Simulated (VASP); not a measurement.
Level of theory: PBE GGA, VASP's PBE PAW potentials (set 64) (plane waves; VASP 6.6.1).

Input for VASP

**INCAR**
```
! general
SYSTEM  = ZrSe2
PREC    = Accurate
ENCUT   = 400
LREAL   = F
LASPH   = T
ISYM    = 3

! electronic loop
EDIFF   = 1E-6
NELM    = 100
ALGO    = Normal
LMAXMIX = 4

! smearing
ISMEAR  = 0
SIGMA   = 0.05

! functional
GGA     = PE

! ions
ISIF    = 2

! output
LWAVE   = F
LCHARG  = F
```

### POSCAR
```
ZrSe2
1
    1.8850000000    -3.2649160000     0.0000000000
    1.8850000000     3.2649160000     0.0000000000
    0.0000000000     0.0000000000     6.1400000000
Zr Se
1 2
Direct
  0.0000000000   0.0000000000   0.0000000000
  0.3333330000   0.6666670000   0.2550000000
  0.6666670000   0.3333330000   0.7450000000
```

**KPOINTS**
```
Automatic mesh
0
Gamma
7 7 4
0 0 0
```

POTCAR, in this order: Zr_sv Se (PBE.64 set). Program: vasp_std.

The resulting files:

OSZICAR:
```
       N       E                     dE             d eps       ncg     rms          rms(c)
DAV:   1     0.148285298184E+03    0.14829E+03   -0.10322E+04   896   0.112E+03
DAV:   2    -0.133288894065E+02   -0.16161E+03   -0.16040E+03  1200   0.278E+02
DAV:   3    -0.210088817666E+02   -0.76800E+01   -0.76706E+01  1584   0.567E+01
DAV:   4    -0.211208918040E+02   -0.11201E+00   -0.11200E+00  1200   0.649E+00
DAV:   5    -0.211227837489E+02   -0.18919E-02   -0.18919E-02  1408   0.678E-01
```

File stdout:
```
 POSCAR found type information on POSCAR ZrSe
 POSCAR found :  2 types and       3 ions
 Reading from existing POTCAR
 Reading from existing POTCAR
 LDA part: xc-table for (Slater+PW92), standard interpolation
 POSCAR, INCAR and KPOINTS ok, starting setup
 WAVECAR not read
 entering main loop
       N       E                     dE             d eps       ncg     rms          rms(c)
DAV:   1     0.148285298184E+03    0.14829E+03   -0.10322E+04   896   0.112E+03
DAV:   2    -0.133288894065E+02   -0.16161E+03   -0.16040E+03  1200   0.278E+02
DAV:   3    -0.210088817666E+02   -0.76800E+01   -0.76706E+01  1584   0.567E+01
DAV:   4    -0.211208918040E+02   -0.11201E+00   -0.11200E+00  1200   0.649E+00
DAV:   5    -0.211227837489E+02   -0.18919E-02   -0.18919E-02  1408   0.678E-01
 -----------------------------------------------------------------------------
|                     _     ____    _    _    _____     _                     |
|                    | |   |  _ \  | |  | |  / ____|   | |                    |
|                    | |   | |_) | | |  | | | |  __    | |                    |
|                    |_|   |  _ <  | |  | | | | |_ |   |_|                    |
|                     _    | |_) | | |__| | | |__| |    _                     |
|                    (_)   |____/   \____/   \_____|   (_)                    |
|                                                                             |
|                                                                             |
|     internal error in CHECK_FULL_KPOINTS: KPOINTS_FULL not properly         |
|     initialised                                                             |
|                                                                             |
|     If you are not a developer, you should not encounter this problem.      |
|     Please submit a bug report.                                             |
|                                                                             |
 -----------------------------------------------------------------------------
```

VASP stops with an error: internal error in CHECK_FULL_KPOINTS: KPOINTS_FULL not properly initialised If you are not a developer, you should not encounter this problem. Please submit a bug report.

The compound is ZrSe2 in the 1T layered structure. The cell was not relaxed at this level. The run is one of a series of settings (ISYM = 3 against the base run), some of them coarse on purpose.
